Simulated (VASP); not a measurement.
Input:

```
CELL_PARAMETERS angstrom
      0.00000     2.06500     2.06500
      2.06500     0.00000     2.06500
      2.06500     2.06500     0.00000
ATOMIC_POSITIONS crystal
  N  0.50000 0.50000 0.50000
  W  0.00000 0.00000 0.00000
```

Computed with LDA (Ceperley-Alder, Perdew-Zunger), VASP's LDA PAW potentials (set 64) (plane waves; VASP). Run with 400 eV cut-off, 7×7×7 Γ-centred mesh, Fermi-Dirac smearing of 0.14 eV, potentials N W_sv.

Give the energies of bands 6 to 12 at the high-symmetry points, in eV from the Fermi level.

```tsv
band	Γ	X	U	L	W
6	-4.74	-7.71	-9.43	-12.55	-9.25
7	-4.74	-7.65	-8.10	-9.62	-8.24
8	-4.74	-5.56	-7.74	-9.62	-8.24
9	-3.87	-5.56	-3.59	0.84	-1.21
10	-3.87	0.86	1.51	0.84	-1.21
11	-3.87	2.68	1.78	1.43	2.69
12	-1.51	2.68	4.67	3.88	4.09
```

It has no gap at this level: it comes out as a metal or semimetal.

The structure comes from a measured WN entry (Fm-3m) of the Crystallography Open Database, whose conditions weren't checked. The cell was not relaxed at this level. The k-mesh is coarse (spacing up to 0.38 per Å, 2π included), so the numbers may not be converged in it. The electron count is odd and the run is not spin-polarised, which forces a metal. VASP warned that the highest band is occupied, so more bands are needed.
